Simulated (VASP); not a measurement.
```
CELL_PARAMETERS angstrom
      3.57352     0.00000     0.00000
     -1.78676     3.09476     0.00000
      0.00000     0.00000     5.30560
ATOMIC_POSITIONS crystal
  Mn 0.00000 0.00000 0.00000
  Mn 0.00000 0.00000 0.50000
  As 0.33333 0.66667 0.25000
  As 0.66667 0.33333 0.75000
```
Starting moments (μB, in the order of the record's atoms Mn Mn As As): 2.4 2.4 -0.1 -0.1.

Method: PBEsol GGA, VASP's PBE PAW potentials (set 64) (plane waves; VASP). Run with 400 eV cut-off, 11×11×7 Γ-centred mesh, tetrahedra with Blöchl corrections, potentials Mn_pv As.

### Question
Tabulate the total density of states (states/eV per cell) against energy (eV; zero at the valence-band maximum or, without a gap, the Fermi level).

### Answer

(E (eV), DOS (states/eV)): (-9.91, 0.00); (-9.69, 0.00); (-9.58, 0.00); (-9.36, 0.00); (-9.25, 0.00); (-9.03, 0.00); (-8.92, 0.00); (-8.71, 0.00); (-8.60, 0.00); (-8.38, 0.00); (-8.27, 0.00); (-8.05, 0.00); (-7.83, 0.00); (-7.72, 0.00); (-7.50, 0.00); (-7.39, 0.00); (-7.18, 0.00); (-7.07, 0.00); (-6.85, 0.32); (-6.74, 0.54); (-6.52, 1.14); (-6.41, 1.46); (-6.20, 2.14); (-5.98, 2.54); (-5.87, 2.41); (-5.65, 2.07); (-5.54, 1.99); (-5.32, 1.72); (-5.21, 1.58); (-4.99, 1.53); (-4.88, 1.66); (-4.67, 1.73); (-4.56, 2.04); (-4.34, 2.87); (-4.12, 3.22); (-4.01, 3.04); (-3.79, 3.19); (-3.68, 4.11); (-3.46, 6.63); (-3.36, 6.42); (-3.14, 2.80); (-3.03, 2.63); (-2.81, 3.83); (-2.70, 4.20); (-2.48, 4.81); (-2.37, 3.79); (-2.15, 3.65); (-1.94, 4.92); (-1.83, 4.98); (-1.61, 4.16); (-1.50, 3.69); (-1.28, 2.71); (-1.17, 2.72); (-0.95, 2.24); (-0.84, 2.46); (-0.63, 2.38); (-0.52, 2.25); (-0.30, 2.95); (-0.08, 2.70); (0.03, 2.72); (0.25, 3.99); (0.35, 5.68); (0.57, 5.14); (0.68, 5.64); (0.90, 3.68); (1.01, 2.99); (1.23, 3.60); (1.34, 3.28); (1.56, 2.38); (1.77, 2.60); (1.88, 2.23); (2.10, 2.42); (2.21, 2.51); (2.43, 3.47); (2.54, 2.63); (2.76, 1.60); (2.87, 1.83); (3.08, 2.63); (3.19, 2.30); (3.41, 1.95)
Within 2 eV below the Fermi level the largest weight inside VASP's projection spheres is Mn d.

The structure was generated: MnAs was put into the NiAs type type (P6_3/mmc), which need not be its known phase. It was relaxed first, which changed the volume by -30 %.
